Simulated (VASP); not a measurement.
Level of theory: PBEsol GGA, VASP's PBE PAW potentials (set 64) (plane waves; VASP 6.6.1).

VASP input:

### POSCAR
```
K
1
   -2.6061491398     2.5931183941     2.6061491398
    2.6061491398    -2.5931183941     2.6061491398
    2.6061491398     2.5931183941    -2.6061491398
K
1
Direct
  0.0000000000   0.0000000000   0.0000000000
```

### KPOINTS
```
Automatic mesh
0
Gamma
10 10 10
0 0 0
```

INCAR:
```
SYSTEM = K
PREC = Accurate; ENCUT = 480; LREAL = .FALSE.
LASPH = .TRUE.
EDIFF = 1E-7; NELM = 100; ALGO = Normal
ISMEAR = 1; SIGMA = 0.1
GGA = PS
ISIF = 2
LWAVE = .FALSE.; LCHARG = .FALSE.
```

POTCAR, in this order: K_sv (PBE.64 set). Program: vasp_std.

What VASP printed:

### OSZICAR
```
       N       E                     dE             d eps       ncg     rms          rms(c)
DAV:   1     0.438211763610E+02    0.43821E+02   -0.35540E+03  1632   0.807E+02
DAV:   2     0.253649330451E+00   -0.43568E+02   -0.42987E+02  1640   0.205E+02
DAV:   3    -0.111367493963E+01   -0.13673E+01   -0.13624E+01  2704   0.335E+01
DAV:   4    -0.113235458958E+01   -0.18680E-01   -0.18634E-01  2456   0.336E+00
DAV:   5    -0.113255245915E+01   -0.19787E-03   -0.19785E-03  2816   0.230E-01    0.207E+00
DAV:   6    -0.113051827425E+01    0.20342E-02   -0.37412E-03  2712   0.506E-01    0.134E+00
DAV:   7    -0.113004554702E+01    0.47273E-03   -0.66663E-03  2496   0.615E-01    0.920E-02
DAV:   8    -0.113004326099E+01    0.22860E-05   -0.46150E-04  2544   0.281E-01    0.271E-02
DAV:   9    -0.113005781163E+01   -0.14551E-04   -0.20110E-05  2560   0.425E-02    0.165E-02
DAV:  10    -0.113005709800E+01    0.71363E-06   -0.36481E-06  2560   0.166E-02    0.266E-03
DAV:  11    -0.113005685628E+01    0.24172E-06   -0.13027E-07  2408   0.441E-03    0.111E-04
DAV:  12    -0.113005686337E+01   -0.70975E-08   -0.10733E-09  1624   0.279E-04
   1 F= -.11300569E+01 E0= -.11297098E+01  d E =-.104113E-02
```

File OUTCAR:
```
------------------------ aborting loop because EDIFF is reached ----------------------------------------
  FORCE on cell =-STRESS in cart. coord.  units (eV):
  Direction    XX          YY          ZZ          XY          YZ          ZX
  --------------------------------------------------------------------------------------
  Total        0.0101242      0.0045693      0.0101242     -0.0000000      0.0000000      0.0000000
  in kB        0.2302461      0.1039160      0.2302461     -0.0000000      0.0000000      0.0000000
  external PRESSURE =       0.1881361 kB  Pullay stress =       0.0000000 kB
  volume of cell :       70.45
      direct lattice vectors                 reciprocal lattice vectors
    -2.606149140  2.593118394  2.606149140     0.000000000  0.192818038  0.191853947
     2.606149140 -2.593118394  2.606149140     0.191853947  0.000000000  0.191853947
     2.606149140  2.593118394 -2.606149140     0.191853947  0.192818038  0.000000000
 POSITION                                       TOTAL-FORCE (eV/Angst)
 -----------------------------------------------------------------------------------
      0.00000      0.00000      0.00000         0.000000      0.000000      0.000000
 -----------------------------------------------------------------------------------
    total drift:                                0.000000      0.000000     -0.000000
  FREE ENERGIE OF THE ION-ELECTRON SYSTEM (eV)
  ---------------------------------------------------
  free  energy   TOTEN  =        -1.1300568634 eV

  energy  without entropy=       -1.1290157330  energy(sigma->0) =       -1.12970982
```
(Selected blocks of OUTCAR.)

The compound is K in the bcc structure. This cell was compressed by 0.5% along y on purpose. In bcc K that should raise the pressure along y more than along x and z. The printed stress shows the opposite, since the 10×10×10 mesh with 0.1 eV smearing is too coarse for the small stress differences of so soft a metal: don't take elastic constants from it.
